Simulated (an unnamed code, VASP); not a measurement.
# Al30Si12AsO71 (amorphous 46SiO2-54Al2O3 (mol %)): VASP beside the unnamed code, part 2 of 2

Wanted: the spread between two codes on one cell, functional and k mesh. Of the first pair: The structure shown is the start of the unnamed-code relaxation below; VASP solves that cell, so the two are compared at the walk's first step.

VASP 6.6.1 and the unnamed code.

So far: Starting point; the unnamed code: relaxation, PBE.

### Step 3. VASP: single point, PBE, start cell, pair 1

Level of this step: PBE, spin-polarised from a ferromagnetic start; plane waves and PAW (Si, As, Al, O) (VASP).

The same cell, functional, mesh and smearing now go to VASP, with its own data sets.

Lines of VASP's logs that name or quote its potential files are left out.

INCAR

```
SYSTEM = Al30Si12AsO71
PREC = Accurate
ENCUT = 520
EDIFF = 1E-06
NELM = 200
ISMEAR = -1
SIGMA = 0.025
LREAL = Auto
ALGO = Normal
GGA = PE
NBANDS = 368
ISPIN = 2
MAGMOM = 0 0 0 0 0 0 0 0 0 0 0 0 0.1 -0 0 0 0 0 0 -0 0 0 0 0 0 0 0 0 0 0 0 0 0 0 0 0 0 0 -0 -0 -0 -0 0 0 0 0.02 0.01 0 0 0 0 0 0 0 -0 0.06 0 0 0 0 0 0 -0 0.21 0 0 0 0 0 0 0 0 0 0 0 0 0 0 0 0 0 -0 0.17 0 0 0 0 0 0 0 0 0 0.01 0 0 0 0 0 0 0 0 0 0 0 0 0 0 0 0 0 0 0 0 0
LORBIT = 11
LWAVE = .FALSE.
LCHARG = .FALSE.
ISIF = 2
LASPH = .TRUE.
GGA_COMPAT = .FALSE.
NCORE = 4
```

POSCAR

```
Al30Si12AsO71
1.0
   11.2458000000      0.0000000000      0.0000000000
    0.0000000000     11.2458000000      0.0000000000
    0.0000000000      0.0000000000     11.2458000000
Si As Al O
12 1 30 71
Direct
    0.0589998044      0.6775685145      0.0319408135
    0.9995109285      0.3874690996      0.4346956197
[... 4 atom lines left out ...]
    0.5466574188      0.9236870654      0.1363442352
    0.8580536734      0.6239929574      0.5043216134
[... 2 atom lines left out ...]
    0.7040939729      0.5033523627      0.1714417827
    0.6960909851      0.7023333155      0.8400380587
    0.5813459247      0.6943036511      0.5117999609
    0.3584716072      0.8340180334      0.7864980704
[... 1 atom line left out ...]
    0.3633978908      0.3498906258      0.5899180138
[... 1 atom line left out ...]
    0.1884792545      0.6500204521      0.6655907094
[... 10 atom lines left out ...]
    0.1982784684      0.8432303616      0.5360667983
    0.9477227054      0.8137171211      0.6788223159
[... 1 atom line left out ...]
    0.3441907201      0.6073912038      0.4351402301
[... 2 atom lines left out ...]
    0.4663340981      0.9219175159      0.4062316598
    0.4334596027      0.5639972256      0.6999057426
[... 3 atom lines left out ...]
    0.9384481317      0.8963702004      0.4140568034
    0.8670614807      0.7068505575      0.2554020168
    0.6138736239      0.9057870494      0.6635899625
[... 2 atom lines left out ...]
    0.4992263778      0.9148126412      0.7755073005
    0.5436518522      0.6553468851      0.6441871632
    0.9009319035      0.4906365043      0.4745060378
[... 5 atom lines left out ...]
    0.7858934002      0.5849383770      0.8300165395
[... 2 atom lines left out ...]
    0.4871596507      0.6621405325      0.4083657899
[... 2 atom lines left out ...]
    0.8634512440      0.8622507959      0.2643831475
[... 1 atom line left out ...]
    0.2478169628      0.7606484199      0.2472122926
    0.4649113447      0.4278664035      0.7586298885
    0.9226111081      0.7164007896      0.4102064771
    0.7166764481      0.6475573103      0.4937487773
[... 4 atom lines left out ...]
    0.5746056305      0.5447011329      0.1155364669
    0.5744277864      0.7874139679      0.0953778299
    0.7480036992      0.6137580252      0.2546639634
    0.4744615768      0.0763573956      0.4413914528
    0.3054473670      0.5387522453      0.2873517224
[... 1 atom line left out ...]
    0.6734603141      0.9746927742      0.1867541660
[... 1 atom line left out ...]
    0.3183499618      0.8866065553      0.4366607978
[... 1 atom line left out ...]
    0.3257393871      0.6777018976      0.7477902862
[... 2 atom lines left out ...]
    0.4597538637      0.9198634157      0.2502178591
    0.5722491953      0.8460225151      0.5121556492
[... 2 atom lines left out ...]
    0.2317932028      0.6843888385      0.5146543598
[... 2 atom lines left out ...]
    0.7016930765      0.3811467392      0.2439577442
[... 3 atom lines left out ...]
    0.6498781767      0.0489871774      0.6250778068
[... 2 atom lines left out ...]
    0.7067883121      0.7958793505      0.7315175443
[... 1 atom line left out ...]
    0.2801312490      0.9149815931      0.6693165448
[... 5 atom lines left out ...]
    0.9054758221      0.9194188052      0.5703907236
    0.9015899269      0.6597396361      0.6426577033
    0.3634423518      0.5073538566      0.5603158513
[... 1 atom line left out ...]
    0.5664070142      0.6643902613      0.9023635491
[... 5 atom lines left out ...]
    0.2834658272      0.1051770439      0.8257927404
```

KPOINTS

```
Automatic mesh
0
Gamma
1 1 1
0 0 0
```

PAW data sets: Si, As, Al and O (PBE family, release 64).

Launch:

```bash
$ mpirun -np 16 vasp_gam
```

Numbers of over 12 decimals in the logs are rounded to 6 here.

Output:

```text
[banner, memory and clock lines left out]
running   16 mpi-ranks, on    1 nodes
[...]
LDA part: xc-table for (Slater+PW92), standard interpolation
 POSCAR, INCAR and KPOINTS ok, starting setup
[...]
entering main loop
       N       E                     dE             d eps       ncg     rms          rms(c)
DAV:   1     0.495219859153E+04    0.49522E+04   -0.33276E+05  1504   0.151E+03
DAV:   2    -0.517062911705E+03   -0.54693E+04   -0.52899E+04  1816   0.362E+02
DAV:   3    -0.959273692482E+03   -0.44221E+03   -0.43882E+03  1736   0.109E+02
DAV:   4    -0.968183266486E+03   -0.89096E+01   -0.88532E+01  1752   0.167E+01
[...]
DAV:  19    -0.841897449727E+03   -0.76604E-05   -0.15531E-05  1792   0.971E-03    0.134E-02
DAV:  20    -0.841897451572E+03   -0.18456E-05   -0.94945E-06  1600   0.726E-03    0.651E-03
DAV:  21    -0.841897452460E+03   -0.88768E-06   -0.29530E-06  1304   0.409E-03
   1 F= -.84189745E+03 E0= -.84188651E+03  d E =-.218810E-01  mag=     0.6825
```

From OUTCAR (step 3):

```text
  Total       41.8191935     16.4872780    -13.7597028     16.6936270      0.8374644    -13.6024661
  in kB       47.1102239     18.5732745    -15.5006022     18.8057311      0.9434217    -15.3234716
  external PRESSURE =      16.7276321 kB  Pullay stress =       0.0000000 kB

 POSITION                                       TOTAL-FORCE (eV/Angst)
 -----------------------------------------------------------------------------------
      0.66350      7.61980      0.35920         0.055404     -0.015347     -0.049231
[...]
4        0.650   0.981   0.000   1.632
    5        0.647   0.957   0.000   1.604
    6        0.600   0.848   0.000   1.448
    7        0.636   0.950   0.000   1.586
    8        0.649   0.961   0.000   1.610
    9        0.638   0.946   0.000   1.584
   10        0.620   0.918   0.000   1.538
   11        0.658   1.011   0.000   1.668
   12        0.649   0.937   0.000   1.586
   13        1.119   1.561   0.540   3.219
   14        0.340   0.413   0.000   0.752
   15        0.340   0.418   0.000   0.757
[...]
--------------------------------------------------
tot        129.011 283.222   0.540 412.773

 magnetization (x)
# of ion       s       p       d       tot
------------------------------------------
    1        0.001   0.000   0.000   0.001
    2        0.002   0.000   0.000   0.002
    3        0.001   0.001   0.000   0.002
    4        0.001   0.000   0.000   0.001
    5        0.001   0.000   0.000   0.001
    6        0.002   0.000   0.000   0.002
    7        0.001   0.000   0.000   0.001
    8        0.010   0.004   0.000   0.015
    9        0.002   0.000   0.000   0.002
   10        0.001   0.000   0.000   0.001
   11        0.000   0.000   0.000   0.000
   12        0.003   0.000   0.000   0.003
   13        0.047   0.005   0.002   0.054
[...]
--------------------------------------------------
tot          0.250   0.060   0.002   0.312

[... 3 further parts left out ...]
[key lines of the parts left out:]
E-fermi :   5.8506
```

The run ends at a pressure of 1.67 GPa, with forces up to 4.6 eV/Å.

### Step 4. Differences

Known differences besides the potentials themselves: VASP starts from the moments at which the unnamed code ended; the data sets hold 579 valence electrons in the unnamed code (on its default PAW (the set named soft_2) files) and 569 in VASP; the cutoff is 420 eV in the unnamed code and 520 eV in VASP (PREC = Accurate, projectors in real space). Total energies have different zeros and are not compared.

Forces on 7 of the 114 atoms, those with the largest forces and the largest differences (eV/Å; atoms numbered as in POSCAR):

```csv
atom,"unnamed code x, y, z","VASP x, y, z"
Si8,"1.841, -0.356, 0.110","1.774, -0.377, 0.115"
Al32,"-1.405, -0.506, -0.084","-1.391, -0.503, -0.119"
Al36,"-0.948, -0.721, 0.685","-0.944, -0.687, 0.701"
O46,"-0.566, -0.775, 3.412","-0.767, -0.971, 4.045"
O56,"-2.246, -0.777, -3.163","-2.722, -0.929, -3.621"
O64,"2.870, -1.411, -0.478","3.434, -1.588, -0.525"
O83,"-0.125, 2.559, 0.094","-0.177, 2.964, 0.103"
```

The forces differ by 69 meV/Å r.m.s., which is 14.6 % of the r.m.s. force of 0.473 eV/Å (both taken over all components). Moments aren't recorded for both runs of this pair, so they may hold unlike magnetic states.

### Step 5. The unnamed code: relaxation, PBE

This run makes the geometry at which the two programs are then compared.

The structure compared here is the end of the unnamed-code relaxation.

This is the run of step 2 again, met here at its other cell.

### Step 6. VASP: single point, PBE, relaxed atoms in a fixed cell, pair 2

The same cell, functional, mesh and smearing now go to VASP, with its own data sets.

INCAR is that of step 3.

POSCAR

```
Al30Si12AsO71
1.0
   11.2458000000      0.0000000000      0.0000000000
    0.0000000000     11.2458000000      0.0000000000
    0.0000000000      0.0000000000     11.2458000000
Si As Al O
12 1 30 71
Direct
    0.0552800000      0.6759400000      0.0365000000
    0.0112700000      0.3791200000      0.4345100000
[... 5 atom lines left out ...]
    0.8603300000      0.6100200000      0.5110800000
[... 2 atom lines left out ...]
    0.6972300000      0.5050900000      0.1731500000
    0.6960400000      0.7048100000      0.8397000000
    0.6005300000      0.6935000000      0.4946100000
    0.3587000000      0.8347800000      0.7856000000
[... 1 atom line left out ...]
    0.3667100000      0.3527700000      0.5895200000
[... 1 atom line left out ...]
    0.1892300000      0.6504800000      0.6668400000
[... 10 atom lines left out ...]
    0.1967200000      0.8431700000      0.5360500000
    0.9470500000      0.8127800000      0.6797800000
[... 1 atom line left out ...]
    0.3438600000      0.6088700000      0.4339800000
[... 2 atom lines left out ...]
    0.4607900000      0.9312400000      0.4029300000
    0.4373600000      0.5691700000      0.6954800000
[... 3 atom lines left out ...]
    0.9334400000      0.8951700000      0.4161000000
    0.8588300000      0.7068700000      0.2580500000
    0.6096500000      0.9083000000      0.6620400000
[... 2 atom lines left out ...]
    0.4980000000      0.9175700000      0.7765000000
    0.5383600000      0.6700000000      0.6339700000
    0.9272200000      0.4901600000      0.4767400000
[... 5 atom lines left out ...]
    0.7845700000      0.5858400000      0.8320800000
[... 1 atom line left out ...]
    0.5000800000      0.2678700000      0.5997000000
    0.4870300000      0.6600500000      0.3949000000
[... 2 atom lines left out ...]
    0.8634100000      0.8621800000      0.2642200000
[... 1 atom line left out ...]
    0.2471100000      0.7597700000      0.2485100000
    0.4722000000      0.4362800000      0.7582300000
    0.9003000000      0.7163800000      0.4174200000
    0.7186800000      0.5770500000      0.5128600000
[... 4 atom lines left out ...]
    0.5700800000      0.5456700000      0.1116700000
    0.5709300000      0.7887800000      0.0950100000
    0.7365500000      0.6178700000      0.2567600000
    0.4714000000      0.0847500000      0.4387300000
    0.3073000000      0.5391100000      0.2857500000
[... 1 atom line left out ...]
    0.6732100000      0.9748700000      0.1857700000
[... 1 atom line left out ...]
    0.3145700000      0.8891100000      0.4351000000
[... 1 atom line left out ...]
    0.3274000000      0.6787700000      0.7466800000
[... 2 atom lines left out ...]
    0.4568200000      0.9253100000      0.2472400000
    0.5640000000      0.8647900000      0.5092300000
[... 2 atom lines left out ...]
    0.2319500000      0.6844700000      0.5149900000
[... 2 atom lines left out ...]
    0.6941900000      0.3843400000      0.2478500000
[... 3 atom lines left out ...]
    0.6469000000      0.0536800000      0.6299900000
[... 2 atom lines left out ...]
    0.7051200000      0.7969100000      0.7292500000
[... 1 atom line left out ...]
    0.2803200000      0.9150500000      0.6679600000
[... 5 atom lines left out ...]
    0.9039200000      0.9196400000      0.5724500000
    0.9027200000      0.6577800000      0.6464400000
    0.3678500000      0.5096100000      0.5579500000
[... 1 atom line left out ...]
    0.5647600000      0.6682200000      0.8998800000
[... 5 atom lines left out ...]
    0.2842100000      0.1040200000      0.8253800000
```

KPOINTS is that of step 3.

Launch:

```bash
$ mpirun -np 16 vasp_gam
```

Output:

```text
[... set-up lines as in an earlier step ...]
 entering main loop
       N       E                     dE             d eps       ncg     rms          rms(c)
DAV:   1     0.497163540013E+04    0.49716E+04   -0.33225E+05  1496   0.151E+03
DAV:   2    -0.512937519262E+03   -0.54846E+04   -0.53022E+04  1816   0.362E+02
DAV:   3    -0.960383000707E+03   -0.44745E+03   -0.44396E+03  1736   0.109E+02
DAV:   4    -0.969474241299E+03   -0.90912E+01   -0.90464E+01  1760   0.168E+01
[...]
DAV:  18    -0.844490821876E+03   -0.61385E-05   -0.15088E-04  1688   0.244E-02    0.126E-02
DAV:  19    -0.844490823391E+03   -0.15150E-05   -0.13357E-05  1760   0.854E-03    0.980E-03
DAV:  20    -0.844490823574E+03   -0.18254E-06   -0.45283E-06  1656   0.567E-03
   1 F= -.84449082E+03 E0= -.84449082E+03  d E =-.164568E-07  mag=     1.0000
```

From OUTCAR (step 6):

```text
  Total       26.8869073      7.2893376    -30.3671812     12.3082413      3.1830214    -12.6065088
  in kB       30.2886813      8.2115961    -34.2092850     13.8654995      3.5857424    -14.2015042
  external PRESSURE =       1.4303308 kB  Pullay stress =       0.0000000 kB

 POSITION                                       TOTAL-FORCE (eV/Angst)
 -----------------------------------------------------------------------------------
      0.62167      7.60149      0.41047         0.010010     -0.049753     -0.025008
[...]
4        0.650   0.983   0.000   1.633
    5        0.646   0.957   0.000   1.603
    6        0.597   0.846   0.000   1.443
    7        0.633   0.947   0.000   1.581
    8        0.649   0.977   0.000   1.625
    9        0.637   0.948   0.000   1.585
   10        0.620   0.921   0.000   1.541
   11        0.656   1.007   0.000   1.664
   12        0.645   0.934   0.000   1.579
   13        1.203   1.249   0.270   2.723
   14        0.338   0.414   0.000   0.752
   15        0.343   0.432   0.000   0.775
[...]
--------------------------------------------------
tot        128.898 282.734   0.270 411.902

 magnetization (x)
# of ion       s       p       d       tot
------------------------------------------
    1        0.000   0.000   0.000   0.000
    2        0.000   0.000   0.000   0.000
    3        0.000   0.000   0.000   0.000
    4        0.000   0.000   0.000   0.000
    5        0.000   0.000   0.000   0.000
    6        0.000   0.000   0.000   0.000
    7        0.000   0.000   0.000   0.000
    8       -0.001  -0.000   0.000  -0.001
    9        0.000  -0.000   0.000  -0.000
   10        0.000  -0.000   0.000   0.000
   11        0.000   0.000   0.000   0.000
   12        0.000   0.000   0.000   0.000
   13        0.134   0.093   0.010   0.237
[...]
--------------------------------------------------
tot          0.175   0.579   0.010   0.765

[... 2 parts as in an earlier step ...]

[... 1 further part left out ...]
[key lines of the parts left out:]
E-fermi :   3.6114
```

The run ends at a pressure of 0.14 GPa, with forces up to 0.32 eV/Å.

### Step 7. Side by side

What differs besides the data sets and the points named for the pairs above, as far as they apply: the data sets hold 579 valence electrons in the unnamed code (on its default PAW (the set named soft_2) files) and 569 in VASP; site moments are counted in spheres of each program's own size. Total energies have different zeros and are not compared.

Compared:

```
           quantity  unnamed  VASP  difference
  total moment (μB)    1.00  1.00        0.00
moment on As13 (μB)    0.10  0.24       -0.14
 moment on O64 (μB)    0.21  0.22       -0.01
 moment on O83 (μB)    0.17  0.17        0.00
 moment on O56 (μB)    0.06  0.06        0.00
```

Forces on 7 of the 114 atoms, those with the largest forces and the largest differences (eV/Å; atoms numbered as in POSCAR):

```csv
atom,"unnamed code x, y, z","VASP x, y, z"
Si2,"-0.008, -0.008, -0.001","-0.069, 0.017, -0.016"
As13,"0.003, -0.010, -0.003","0.277, 0.114, -0.103"
O46,"-0.007, -0.007, 0.007","-0.115, -0.046, 0.236"
O56,"-0.017, -0.001, -0.008","-0.210, -0.050, -0.152"
O61,"0.000, 0.002, -0.004","-0.017, 0.070, 0.035"
O91,"0.004, 0.000, -0.002","0.031, -0.012, 0.061"
O109,"0.000, 0.000, 0.003","-0.006, 0.069, 0.005"
```

The forces differ by 32 meV/Å r.m.s., where the r.m.s. force is 0.005 eV/Å in the unnamed code and 0.033 eV/Å in VASP: the atoms lie near their places of rest in the unnamed code, so a percentage would say little (all taken over all components). The two runs ended with unlike total or site moments, perhaps in different magnetic states; the other differences may follow from that, so they don't measure the programs' precision.

### Step 8. Outcome

| Item | Value |
| --- | --- |
| r.m.s. force difference (single point, PBE, start cell, pair 1) | 15 % of the r.m.s. force |
| difference in total moment (single point, PBE, relaxed atoms in a fixed cell, pair 2) | 0 μB |
| r.m.s. force difference (single point, PBE, relaxed atoms in a fixed cell, pair 2) | 32 meV/Å |

The r.m.s. force difference is 15 % of the r.m.s. force (single point, PBE, start cell, pair 1), beyond the 3 % picked in this series as the mark of a large difference. The data sets hold unlike numbers of valence electrons (579 in the unnamed code and 569 in VASP), so part of the differences may come from the potentials. What causes the difference of the single point, PBE, start cell, pair 1 pair stays open here. The runs of the single point, PBE, relaxed atoms in a fixed cell, pair 2 pair ended with unlike moments, so it says little about numerical agreement. By the marks of this series, far apart in the single point, PBE, relaxed atoms in a fixed cell, pair 2 pair: the r.m.s. force difference, 32 meV/Å. What causes the difference of the single point, PBE, relaxed atoms in a fixed cell, pair 2 pair stays open here. How closely two codes agree says nothing of how well the functional describes the real material.

[Lines on the potential files, build, host, timing and source positions are cut from VASP's logs without a mark.]

[Logs are printed without paths, hosts, clocks, repeated set-up lines and the standing remarks that a program may print on its own settings, such as how far it seeks lower states.]

[Hosts, paths, dates, database ids (printed as entryN), source tags and the programs' standing remarks are cut or masked in the printed files.]

[VASP runs that did not converge can be left out without a line of their own.]
